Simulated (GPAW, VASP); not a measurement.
The input files of a VASP run:

### INCAR
```
ALGO = Normal
EDIFF = 1E-6
ENCUT = 300
GGA = PS
ISIF = 2
ISMEAR = 0
LASPH = .TRUE.
LCHARG = .FALSE.
LMAXMIX = 4
LREAL = .FALSE.
LWAVE = .FALSE.
NELM = 100
PREC = Accurate
SIGMA = 0.01
SYSTEM = Cd(GaSe2)2
```

**KPOINTS**
```
Automatic mesh
0
Gamma
1 1 1
0 0 0
```

### POSCAR
```
Cd(GaSe2)2
10.6787160
 -0.2674903050   0.2674903050   0.5000000000
  0.2674903050  -0.2674903050   0.5000000000
  0.2674903050   0.2674903050  -0.5000000000
Cd Ga Se
1 2 4
Direct
  0.0000000000   0.0000000000   0.0000000000
  0.2500000000   0.7500000000   0.5000000000
  0.5000000000   0.5000000000   0.0000000000
  0.8651200000   0.4004300000   0.9896700000
  0.5995700000   0.5892400000   0.4646900000
  0.4107600000   0.8754500000   0.0103300000
  0.1245500000   0.1348800000   0.5353100000
```

POTCAR, in this order: Cd Ga_d Se (PBE.64 set). Program: vasp_std.

Q: Translate it to GPAW.

A: One input that does it (PBEsol, GPAW PAW datasets PBEsol (made by gpaw-setup)):
```
from ase import Atoms
from ase.units import GPa
from gpaw import GPAW, PW, FermiDirac

atoms = Atoms(['Cd', 'Ga', 'Ga', 'Se', 'Se', 'Se', 'Se'],
              cell=[[-2.856453, 2.856453, 5.339358],
                    [2.856453, -2.856453, 5.339358],
                    [2.856453, 2.856453, -5.339358]],
              positions=[[0.000000, 0.000000, 0.000000],
                         [2.856453, 0.000000, 2.669679],
                         [0.000000, 0.000000, 5.339358],
                         [1.499581, 4.154311, 1.473022],
                         [1.297858, 1.356872, 3.866336],
                         [1.356872, -1.297858, 6.812380],
                         [1.558595, 1.499581, -1.473022]],
              pbc=True)

calc = GPAW(mode=PW(550),
            xc='PBEsol',
            kpts=(1, 1, 1),
            occupations=FermiDirac(0.0),
            nbands=-4,
            convergence={'bands': -2},
            symmetry={'symmorphic': False, 'tolerance': 0.0005},
            maxiter=120)

atoms.calc = calc

energy = atoms.get_potential_energy()
print('Energy (eV):', round(energy, 6))
forces = atoms.get_forces()
print('Forces (eV/Ang):')
print(forces.round(5))
stress = atoms.get_stress()
print('Stress (GPa, Voigt):', (stress / GPa).round(4))
```
Both inputs were run and reached self-consistency, which says nothing on mesh or cut-off. Potentials, basis and cut-offs are each code's own, so they don't translate, and total energies aren't comparable.

Fixed occupations appear in VASP as a very narrow Gaussian smearing.

The structure comes from a computed database's CdGa2Se4 entry (I-4); how it stands against other phases isn't given here. The cell was not relaxed at this level, and it may have been scaled.
